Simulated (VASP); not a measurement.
Level of theory: LDA (Ceperley-Alder, Perdew-Zunger), VASP's LDA PAW potentials (set 64) (plane waves; VASP).

VASP input:

File KPOINTS:
```
Automatic mesh
0
Gamma
7 7 7
0 0 0
```

### INCAR
```
SYSTEM = Mg2Si
PREC = Accurate
ENCUT = 520
EDIFF = 1E-7
NELM = 100
ALGO = Normal
LREAL = .FALSE.
LASPH = .TRUE.
ISMEAR = 0
SIGMA = 0.05
LWAVE = .FALSE.
LCHARG = .FALSE.
ISIF = 2
```

POSCAR:
```
Mg2Si
1
    0.0000000000     3.1559181503     3.1559181503
    3.1559181503     0.0000000000     3.1559181503
    3.1559181503     3.1559181503     0.0000000000
Mg Si
2 1
Direct
  0.2500000000   0.2500000000   0.2500000000
  0.7500000000   0.7500000000   0.7500000000
  0.0000000000   0.0000000000   0.0000000000
```

POTCAR, in this order: Mg Si (LDA.64 set). Program: vasp_std.

Question: What will the output report for the number of irreducible k-points (NKPTS), largest plane-wave count, number of space-group operations, FFT grid (NGX, NGY, NGZ)?

Answer: 
```yaml
number of irreducible k-points (NKPTS): 20
largest_plane_wave_count: 1716
number_of_space_group_operations: 48
FFT grid (NGX, NGY, NGZ): 36 × 36 × 36
```

The compound is Mg2Si in the antifluorite structure. This cell is one point of a volume scan, at 1.03 of the reference volume.
